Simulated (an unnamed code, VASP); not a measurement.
# PtS2 in two plane-wave programs, part 2 of 2

One calculation is typed for both programs; each brings its own data sets. How far apart do they land? The cell is taken from a series of runs on this material, whose earlier steps may have relaxed, scaled, displaced or heated it; both programs get it as it stands.

VASP 6.6.1 and the unnamed code.

So far: Set-up; VASP: zone-centre phonons, PBE, pair 1.

### Step 3. The unnamed code: zone-centre phonons, PBE, pair 1

Level of this step: the unnamed code beside VASP: Kohn-Sham DFT, plane waves, PBE (unnamed code).

The unnamed code runs on its PAW soft_1 files.

The same cell, functional, mesh and smearing now go to the unnamed code, which takes its cutoff from its data sets.

File input.yaml:

```yaml
crystal:
  lattice:
    - [3.4503864822, 0.0, 0.0]
    - [-1.7251932411, 3.0183054005, 0.0]
    - [0.0, 0.0, 30.0]
  atoms:
    - { symbol: Pt, position: [0.3423233887, 0.6846467774, 0.3333333333] }
    - { symbol: S, position: [0.662171639, 0.324343278, 0.3799894166] }
    - { symbol: S, position: [0.662171639, 0.324343278, 0.28667725] }
  periodic: [true, true, false]
kpoints:
  mp_grid: { grid: [15, 15, 1] }
hamiltonian:
  xc: pbe
  pseudopotentials: { kind: paw, paw: { folder: soft_1 } }
scf:
  occupations: { method: methfessel_paxton, width: 0.2 }
output:
  eigenvalues: true
phonons:
  method: dfpt
```

Run with:

```bash
$ dft run input.yaml --threads 4 --pin off --max-ram 16384MiB --backend cpu --events-out ev --progress --plain --runs-dir out
```

Numbers of over 12 decimals in the logs are rounded to 6 here.

Log:

```text
zone centre: on kpoints.mp_grid the ground state, and the responses unless they are solved on pairs of k-points, stand on 64 of the mesh's 225 k-points, reduced under 2 symmetry operations, with k and −k counted as one. Each operation leaves every solved displacement unchanged or reverses it
Engine: dft, aarch64-unknown-linux-gnu
Pseudopotentials: kind: paw
Pseudopotential: Pt, paw, valence charge 18, recommended cutoff 420 eV (normal), soft_1/Pt.paw
Pseudopotential: S, paw, valence charge 6, recommended cutoff 420 eV (normal), soft_1/S.paw
Functional definition: PBE
  parameter kappa = 0.804
  parameter beta = 0.066725
  exchange = pbe_x(kappa = kappa, mu = beta*pi^2/3)
  correlation = pbe_c(beta = beta)
Crystal: 3 atoms, lattice volume = 312.430 Å³
Basis set: ecut = 420 eV, 6095 PW (Γ), exchange–correlation on 48×48×432 points (8 copies of the dense FFT grid, shifted against one another)
Bands: 19, of which v1, the nominal top of the filled ones, is band 15 counted from 1 (14 counted from 0)
Symmetry: 4 space group operations
k-points: 64 of 225 (irreducible under 2 space group operations, time reversal used)
Non-local potential: Pt, projectors of the file, l = 0: 3, l = 1: 2, l = 2: 2, l = 3: 1
Non-local potential: S, projectors of the file, l = 0: 2, l = 1: 2, l = 2: 1
PAW form: soft (Blöchl's): semilocal exchange-correlation on the pseudo side does not see the compensation charge
PAW one-centre angular grid: Pt, 590 points (default); XC on 64 Gauss nodes
PAW one-centre angular grid: S, 110 points (default); XC on 64 Gauss nodes
Initial density: superposition of atomic densities (neutral atoms: chi_scale 0, normalization atom)
Initial wavefunctions: pseudopotential atomic-orbital guess
Functional: x = pbe(κ = 0.804, μ = 0.219515), c = pbe(β = 0.066725)
SCF iter   1: F=—  HF=-14329.189193 eV  |F-HF|=—  |Δ(HF+E_count)|=         —  Δρ=3.86e-2  dr2=6.28e0  ethr=3.10e-3  ⟨swp⟩=15.9  Hψ=11871  notcnv=0
preconditioner: auto → LDOS  [metal: Δε(μ)=0.039 eV  Ē_g=8.587 eV  σ=0.200 eV  W_gap=0.16  n_scr=16 (ndim 8)  ℏωp=9.9 eV  f_vac=0.777  D(μ)=2.69/eV (n_scr^D=10)  β→1.0]
SCF iter   2: F=—  HF=-14328.327906 eV  |F-HF|=—  |Δ(HF+E_count)|=   8.61e-1  S|Δr|=    0.00e0  Δρ=1.29e-2  dr2=6.22e-1  ethr=3.10e-3  ⟨swp⟩=3.6  Hψ=3521  notcnv=0
SCF iter   3: F=—  HF=-14328.217601 eV  |F-HF|=—  |Δ(HF+E_count)|=   1.10e-1  S|Δr|=    0.00e0  Δρ=7.61e-3  dr2=2.27e-1  ethr=2.07e-3  ⟨swp⟩=3.4  Hψ=3356  notcnv=0
SCF iter   4: F=—  HF=-14328.151425 eV  |F-HF|=—  |Δ(HF+E_count)|=   6.62e-2  S|Δr|=    0.00e0  Δρ=1.15e-3  dr2=1.00e-2  ethr=7.57e-4  ⟨swp⟩=3.6  Hψ=3315  notcnv=0
SCF iter   5: F=—  HF=-14328.150097 eV  |F-HF|=—  |Δ(HF+E_count)|=   1.33e-3  S|Δr|=    0.00e0  Δρ=3.11e-4  dr2=1.32e-4  ethr=3.35e-5  ⟨swp⟩=3.5  Hψ=2840  notcnv=0
SCF iter   6: F=—  HF=-14328.150265 eV  |F-HF|=—  |Δ(HF+E_count)|=   1.68e-4  S|Δr|=    0.00e0  Δρ=3.98e-5  dr2=5.52e-6  ethr=4.39e-7  ⟨swp⟩=3.6  Hψ=2929  notcnv=0
SCF iter   7: F=—  HF=-14328.150271 eV  |F-HF|=—  |Δ(HF+E_count)|=   6.11e-6  S|Δr|=    0.00e0  Δρ=1.21e-5  dr2=6.35e-7  ethr=1.84e-8  ⟨swp⟩=3.6  Hψ=2876  notcnv=0
SCF iter   8: F=—  HF=-14328.150376 eV  |F-HF|=—  |Δ(HF+E_count)|=   1.05e-4  S|Δr|=    0.00e0  Δρ=3.76e-6  dr2=4.92e-8  ethr=2.12e-9  ⟨swp⟩=3.2  Hψ=2533  notcnv=0
SCF iter   9: F=—  HF=-14328.150376 eV  |F-HF|=—  |Δ(HF+E_count)|=   8.32e-8  S|Δr|=    0.00e0  Δρ=8.49e-7  dr2=2.25e-9  ethr=1.64e-10  ⟨swp⟩=3.8  Hψ=3029  notcnv=0
SCF iter  10: F=—  HF=-14328.150376 eV  |F-HF|=—  |Δ(HF+E_count)|=   3.06e-8  S|Δr|=    0.00e0  Δρ=2.28e-7  dr2=1.76e-10  ethr=7.50e-12  ⟨swp⟩=3.5  Hψ=2858  notcnv=0
SCF iter  11: F=—  HF=-14328.150376 eV  |F-HF|=—  |Δ(HF+E_count)|=   3.46e-9  S|Δr|=    0.00e0  Δρ=7.42e-8  dr2=2.01e-11  ethr=1.00e-12  ⟨swp⟩=3.5  Hψ=2776  notcnv=0
SCF iter  12: F=-14328.150376 eV  HF=-14328.150376 eV  |F-HF|=3.09e-11  |Δ(HF+E_count)|=   1.26e-9  S|Δr|=    0.00e0  Δρ=1.57e-8  dr2=1.03e-12  ethr=1.00e-12  ⟨swp⟩=16.4  Hψ=10440  notcnv=0
SCF 1 converged in 12 iterations: F = -14328.150376 eV  dr2 = 1.03e-12
  greatest PAW one-centre occupation: 1.000 electrons in one spin orbital (limit 2), on the Pt atom at site 0 (counted from 0), in its partial waves of l = 0
DFPT response loops at Γ: preconditioner auto → none (partly filled bands, converged f_vac=0.779); β = 0.50; Broyden in place of MSR1
SCF converged after 12 iterations
Stability not checked: this state was not tested for a lower state beside it, because cold or Methfessel-Paxton smearing, or corrected tetrahedra, fill the levels in a way that the test cannot read (fill_not_monotonic; see scf.lower_state_search)
Free energy (F): -14328.150376 eV
Harris-Foulkes:  -14328.150376 eV  (|F-HF|=3.09e-11)
Internal energy: -14328.150619 eV  (E = F + TS)
E sigma→0 (E₀):  -14328.150437 eV
Entropy (-TS):   0.000243 eV (0.081 meV/atom)
Fermi energy:    -5.209332 eV
Step filling:    the computed levels leave a gap of 0.0135 eV = 0.1 smearing widths at the electron count; against every level under it full and every level over it empty, smearing changes F+E_penalty+E_count by +0.219 meV and its σ→0 estimate by +0.159 meV
--- Per-component energies (eV) ---
  E_band       = -798.105270
  E_kinetic    = 803.471791
  E_local      = -51945.635719  (includes V_loc(G=0)·N_el)
  E_nonlocal   = 273.056265
  E_hartree    = 25420.408799
  E_xc         = -407.389287
  E_vxc        = -433.163593  (∫ρ·V_xc dr)
  E_paw        = -10700.683909  (= ΣΔE_a)
  E_vpaw       = -336.652840  (= ΣTr[D̂ρ^β])
  E_aug_tail   = 0.001111  (compensation charges beyond the density's cutoff)
  E_ewald      = 22228.620329
  E_smearing   = 0.000243  (= −TS)
  E_closure    = -0.000000  (closes the sum)
  Σ components = -14328.150376   (vs F -14328.150376, Δ=0.00e0)
--- Band table (eV; the first three rows and the last of 64) ---
  k-point 0: bands = [... 11 lower, -7.5889, -6.8473, -5.1356, -4.7052, -4.5651, -4.3050, -2.0463, -0.4314]
  k-point 1: bands = [... 11 lower, -7.6630, -6.7968, -5.0661, -4.8565, -4.7136, -4.4102, -1.8036, -0.3618]
  k-point 2: bands = [... 11 lower, -7.8839, -6.7140, -5.1859, -5.0101, -4.8800, -4.6986, -1.2313, -0.1634]
  k-point 63: bands = [... 11 lower, -8.7293, -7.8602, -7.1384, -5.9336, -4.7186, -3.9501, -0.4400, 1.4123]
--- Phonons (Γ-DFPT): 6 representative perturbations + reference, on 64 of 225 k-points (Σ response iterations 34) ---
  k mesh reduced under 2 symmetry operations, with k and −k counted as one. Each operation leaves every solved displacement unchanged or reverses it
  ASR residual: 2.565e-5 → 0.000e0 eV/Å²; symmetrization residual: 4.789e-6 eV/Å²
  ASR residual per site (eV/Å²): 2.06e-5 2.56e-5 2.56e-5
  Γ frequencies (cm⁻¹): -45.31 0.00 0.00 0.00 51.37 115.51 137.21 178.02 309.47
  non-analytic LO–TO correction: not included (Born effective charges unavailable; polar crystals: no LO–TO splitting at Γ)
```

Wall time 97 s (4 threads of Arm Neoverse V1, shared host); peak memory 1.5 GiB.

Reading the cycles: dr2 is the Hartree energy of the density residual (eV), the measure of convergence; HF is the Harris–Foulkes estimate of the energy, which meets the free energy F at convergence.

### Step 4. Differences

Known differences besides the potentials themselves: the unnamed code cuts the interaction across the vacuum, VASP repeats the sheet without a dipole correction; the data sets hold 30 valence electrons in the unnamed code (on its PAW soft_1 files) and 22 in VASP; the cutoff is 420 eV in the unnamed code and 500 eV in VASP. Total energies have different zeros and are not compared.

The two programs side by side:

```tsv
quantity	unnamed code	VASP	difference
optical mode 1 (imaginary, printed as negative) (cm⁻¹)	-45.3	-54.0	+8.7
optical mode 2 (cm⁻¹)	51.4	50.4	+1.93 %
optical mode 3 (cm⁻¹)	115.5	118.9	-2.85 %
optical mode 4 (cm⁻¹)	137.2	135.7	+1.13 %
optical mode 5 (cm⁻¹)	178.0	178.6	-0.30 %
optical mode 6 (cm⁻¹)	309.5	308.1	+0.45 %
```

Modes are paired by rising frequency, not by their patterns, so a pair may set unlike modes beside each other; they are those without the splitting of longitudinal modes. Where the cell holds vacuum, a pressure given here is an average over it and none of the material.

### Step 5. Further runs

Further runs change the set-up of one program: the unnamed code's method, potentials or start, or VASP's data sets, cutoff or form of LDA. The table gives the unnamed code less VASP for each quantity, since a change that brings one quantity closer may part another.

```tsv
run	optical mode 1 (imaginary, printed as negative) (cm⁻¹)	optical mode 2 (%)	optical mode 3 (%)	optical mode 4 (%)	optical mode 5 (%)	optical mode 6 (%)
as above	8.7	1.9	-2.8	1.1	-0.30	0.45
VASP with the data sets Pt_sv_GW and S	5.4	-4.8	-3.9	1.1	0.097	0.44
```

### Step 6. VASP: zone-centre phonons, PBE, pair 2

Second derivatives magnify differences that forces hide, and they need a tight electronic threshold.

File INCAR:

```
SYSTEM = PtS2
PREC = Accurate
ENCUT = 500
EDIFF = 1E-08
NELM = 120
ISMEAR = 1
SIGMA = 0.2
LREAL = .FALSE.
ALGO = Normal
GGA = PE
NBANDS = 17
LASPH = .TRUE.
LORBIT = 11
LWAVE = .FALSE.
LCHARG = .FALSE.
ISIF = 2
IBRION = 8
GGA_COMPAT = .FALSE.
NELMDL = -8
KPAR = 2
```

File POSCAR:

```
PtS2
1.0
    3.4852388710      0.0000000000      0.0000000000
   -1.7426194355      2.9881223465      0.0000000000
    0.0000000000      0.0000000000     30.0000000000
Pt S
1 2
Direct
    0.3202702616      0.6405405232      0.3333333333
    0.6731982026      0.3463964051      0.3799906259
    0.6731982026      0.3463964051      0.2866760407
```

File KPOINTS:

```
Automatic mesh
0
Gamma
15 15 1
0 0 0
```

The projector-augmented-wave data sets are Pt and S (PBE family, release 64).

Run with:

```bash
$ mpirun -np 2 vasp_std
```

Log:

```text
[... set-up lines as in an earlier step ...]
 entering main loop
       N       E                     dE             d eps       ncg     rms          rms(c)
DAV:   1     0.174090486644E+03    0.17409E+03   -0.68881E+03  2176   0.888E+02
DAV:   2     0.514242012441E+01   -0.16895E+03   -0.16036E+03  3611   0.165E+02
DAV:   3    -0.143445146702E+02   -0.19487E+02   -0.19230E+02  2692   0.704E+01
DAV:   4    -0.147396666001E+02   -0.39515E+00   -0.39228E+00  2981   0.118E+01
[...]
DAV:  28    -0.136636555982E+02   -0.15347E-07   -0.90262E-11  2352   0.521E-05    0.622E-05
DAV:  29    -0.136636556326E+02   -0.34370E-07    0.33410E-11  2231   0.513E-05    0.232E-05
DAV:  30    -0.136636556395E+02   -0.69404E-08    0.21861E-10  2351   0.183E-05
   1 F= -.13663656E+02 E0= -.13662909E+02  d E =-.224069E-02
 Linear response reoptimize wavefunctions to high precision
DAV:   1    -0.136636556473E+02   -0.77407E-08    0.20367E-10  2197   0.174E-05
DAV:   2    -0.136636556473E+02   -0.36380E-11    0.23811E-10  2079   0.411E-06
 Linear response DOF=           6
 Linear response progress:
[...]
RMM:  20    -0.958466824059E-01   -0.61893E-09   -0.31169E-07  4058   0.819E-05    0.343E-07
RMM:  21    -0.958466834978E-01   -0.10919E-08   -0.31784E-07  3919   0.790E-05    0.203E-07
RMM:  22    -0.958466825823E-01    0.91547E-09   -0.31109E-07  3820   0.788E-05    0.966E-08
 first order change of Fermi-energy  -0.44009E+00
 force on displaced ion       2 direction 2 :   0.000  -0.989   0.888
 Linear response progress:
  Degree of freedom:   6/  6
       N       E                     dE             d eps       ncg     rms          rms(c)
RMM:   1    -0.145741985321E+00   -0.14574E+00    0.23222E-03  5002   0.198E+00
RMM:   2    -0.143929020985E+00    0.18130E-02   -0.26324E-03  3610   0.325E-01    0.314E-01
RMM:   3    -0.144219958808E+00   -0.29094E-03   -0.13643E-03  3895   0.161E-01    0.221E-01
RMM:   4    -0.143911416966E+00    0.30854E-03   -0.17338E-03  4000   0.169E-01    0.179E-01
[...]
RMM:  18    -0.143414868718E+00   -0.29001E-07    0.12631E-07  4213   0.101E-04    0.160E-06
RMM:  19    -0.143414872655E+00   -0.39365E-08    0.10638E-07  4092   0.893E-05    0.990E-07
RMM:  20    -0.143414874177E+00   -0.15222E-08    0.97273E-08  4092   0.903E-05    0.522E-07
 first order change of Fermi-energy  -0.83242E+00
 force on displaced ion       2 direction 3 :  -0.000   0.932  -6.144
 Linear response finished
```

Parts of OUTCAR (step 6):

```text
  Total        0.4795066      0.1232806     -0.1474851      0.0000000      0.0000000      0.0000000
  in kB        2.4589688      0.6321979     -0.7563216      0.0000000      0.0000000      0.0000000
  external PRESSURE =       0.7782817 kB  Pullay stress =       0.0000000 kB

 POSITION                                       TOTAL-FORCE (eV/Angst)
 -----------------------------------------------------------------------------------
      0.00000      1.91401     10.00000        -0.000000     -0.013128      0.000000
      1.74262      1.03507     11.39972         0.000000      0.006564     -0.042957
      1.74262      1.03507      8.60028         0.000000      0.006564      0.042957
 -----------------------------------------------------------------------------------
    total drift:                               -0.000000     -0.000009      0.000043

[... 1 part as in an earlier step ...]

[... 1 further part left out ...]
```

### Step 7. The unnamed code: zone-centre phonons, PBE, pair 2

The same cell, functional, mesh and smearing now go to the unnamed code, which takes its cutoff from its data sets.

The cell is taken from a series of runs on this material, whose earlier steps may have relaxed, scaled, displaced or heated it; both programs get it as it stands.

input.yaml, the sections that differ from step 3:

```yaml
crystal:
  lattice:
    - [3.485238871, 0.0, 0.0]
    - [-1.7426194355, 2.9881223465, 0.0]
    - [0.0, 0.0, 30.0]
  atoms:
    - { symbol: Pt, position: [0.3202702616, 0.6405405232, 0.3333333333] }
    - { symbol: S, position: [0.6731982025, 0.3463964051, 0.3799906259] }
    - { symbol: S, position: [0.6731982025, 0.3463964051, 0.2866760407] }
  periodic: [true, true, false]
# kpoints, hamiltonian, scf, output, phonons: as in step 3
```

Run with:

```bash
$ dft run input.yaml --threads 4 --pin off --max-ram 16384MiB --backend cpu --events-out ev --progress --plain --runs-dir out
```

Log:

```text
[...]
Crystal: 3 atoms, lattice volume = 312.430 Å³
Basis set: ecut = 420 eV, 6081 PW (Γ), exchange–correlation on 48×48×432 points (8 copies of the dense FFT grid, shifted against one another)
Bands: 19, of which v1, the nominal top of the filled ones, is band 15 counted from 1 (14 counted from 0)
Symmetry: 4 space group operations
k-points: 64 of 225 (irreducible under 2 space group operations, time reversal used)
[...]
k-point 2: bands = [... 11 lower, -7.7663, -6.6956, -5.5577, -5.0601, -4.8978, -4.2395, -1.1143, -0.1354]
  k-point 63: bands = [... 11 lower, -8.8564, -7.6581, -7.5639, -5.8831, -5.0338, -3.6167, -0.3571, 1.5316]
[...]
ASR residual: 3.789e-5 → 0.000e0 eV/Å²; symmetrization residual: 4.712e-6 eV/Å²
  ASR residual per site (eV/Å²): 3.79e-5 2.66e-5 2.66e-5
  Γ frequencies (cm⁻¹): -74.57 0.00 0.00 0.00 100.33 120.19 157.98 161.30 309.80
[...]
[key lines of the parts left out:]
SCF converged after 12 iterations
Free energy (F): -14328.151948 eV
Fermi energy:    -5.241331 eV
```

Wall time 93 s (4 threads of Arm Neoverse V1, shared host); peak memory 1.5 GiB.

### Step 8. Differences

What differs besides the data sets and the points named for the pairs above, as far as they apply: the data sets hold 30 valence electrons in the unnamed code (on its PAW soft_1 files) and 22 in VASP. Total energies have different zeros and are not compared.

The two programs side by side:

```tsv
quantity	unnamed code	VASP	difference
optical mode 1 (imaginary, printed as negative) (cm⁻¹)	-74.6	-62.5	-12.1
optical mode 2 (cm⁻¹)	100.3	98.5	+1.81 %
optical mode 3 (cm⁻¹)	120.2	120.6	-0.32 %
optical mode 4 (cm⁻¹)	158.0	160.0	-1.28 %
optical mode 5 (cm⁻¹)	161.3	164.2	-1.74 %
optical mode 6 (cm⁻¹)	309.8	308.3	+0.48 %
```

Modes are paired by rising frequency, not by their patterns, so a pair may set unlike modes beside each other; they are those without the splitting of longitudinal modes. Where the cell holds vacuum, a pressure given here is an average over it and none of the material.

### Step 9. Results

```yaml
r_m_s_difference_of_the_optical_zone_centre_modes_each_program_s_sorted_by_frequency_zone_centre_phonons_pbe_pair_1: 3.9 cm⁻¹
difference_in_optical_mode_3_zone_centre_phonons_pbe_pair_1: -2.8 %
r_m_s_difference_of_the_optical_zone_centre_modes_each_program_s_sorted_by_frequency_zone_centre_phonons_pbe_pair_2: 5.2 cm⁻¹
difference_in_optical_mode_2_zone_centre_phonons_pbe_pair_2: +1.8 %
```

What this shows: The r.m.s. difference of the optical zone-centre modes, each program's sorted by frequency is 3.9 cm⁻¹ (zone-centre phonons, PBE, pair 1). The data sets hold unlike numbers of valence electrons (30 in the unnamed code and 22 in VASP), so part of the differences may come from the potentials. Among the rows given in per cent, the largest difference of the zone-centre phonons, PBE, pair 1 pair is in optical mode 3, -2.8 %. Zone-centre phonons, PBE, pair 1, VASP with the data sets Pt_sv_GW and S: the difference in optical mode 1 (imaginary, printed as negative) goes from 8.7 to 5.4 cm⁻¹; the difference in optical mode 2 goes from 1.9 to -4.8 %; the difference in optical mode 3 goes from -2.8 to -3.9 %; the difference in optical mode 5 goes from -0.30 to 0.097 %. Among the rows given in per cent, the largest difference of the zone-centre phonons, PBE, pair 2 pair is in optical mode 2, +1.8 %. What causes the difference of the zone-centre phonons, PBE, pair 2 pair stays open here. Such differences can come from data sets, numerical settings and the points named under the comparisons, not from the functional's error against experiment.

[Lines on the potential files, build, host, timing and source positions are cut from VASP's logs without a mark.]

[Logs are printed without paths, hosts, clocks, repeated set-up lines and the standing remarks that a program may print on its own settings, such as how far it seeks lower states.]

[Hosts, paths, dates, database ids (printed as entryN), source tags and the programs' standing remarks are cut or masked in the printed files.]

[VASP runs that did not converge can be left out without a line of their own.]
